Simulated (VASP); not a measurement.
Wanted: the native input for a VASP 6.6.1 run.

```
Task                   : single point
Functional             : PBE
Potentials or basis    : VASP PAW PBE potentials, release 64 (Th, F)
Cutoff                 : 520 eV
k mesh                 : 12 × 12 × 6
Occupations            : gaussian, width 0.05 eV
Spin                   : no spin polarisation
Dipole correction      : no
Further INCAR settings : ALGO = Fast; EDIFF = 1e-06; NBANDS = 20
```

The structure of ThF2 lies in POSCAR:

```
ThF2
1.0
    3.3685274822      0.0000000000      0.0000000000
   -1.6842637411      2.9172303729      0.0000000000
    0.0000000000      0.0000000000      6.0747105346
Th F
1 2
Direct
    0.0000000000      0.0000000000      0.0000000000
    0.3333333333      0.6666666667      0.2614421662
    0.6666666667      0.3333333333      0.7385578338
```

The cell comes from a database or a generator and needn't be the stable form of this composition.

The input as run:

INCAR

```
  ALGO = Fast
  EDIFF = 1E-6
  ENCUT = 520
  GGA = PE
  ISIF = 2
  ISMEAR = 0
  LASPH = T
  LCHARG = F
  LREAL = F
  LWAVE = F
  NBANDS = 20
  NELM = 60
  PREC = Accurate
  SIGMA = 0.05
```

KPOINTS

```
k-points
0
Gamma
  12 12 6
```

Potentials or basis: VASP PAW PBE potentials, release 64 (Th, F).

Command:

```sh
$ cat potpaw_PBE.64/Th/POTCAR potpaw_PBE.64/F/POTCAR > POTCAR
$ mpirun -np 1 vasp_std > vasp.out
```

It gave:

```yaml
Pressure: 0.2 GPa
Largest_force: 0.023 eV/Å
Band_gap_on_the_k_mesh: none (metal or under the smearing width)
```

Caveat: spin-orbit coupling is left out, which moves the levels of the heavy elements.

It took 2.9 min on 1 thread of AMD EPYC 9R45 96-Core Processor (Zen 5) (shared host), peak memory 0.26 GiB.
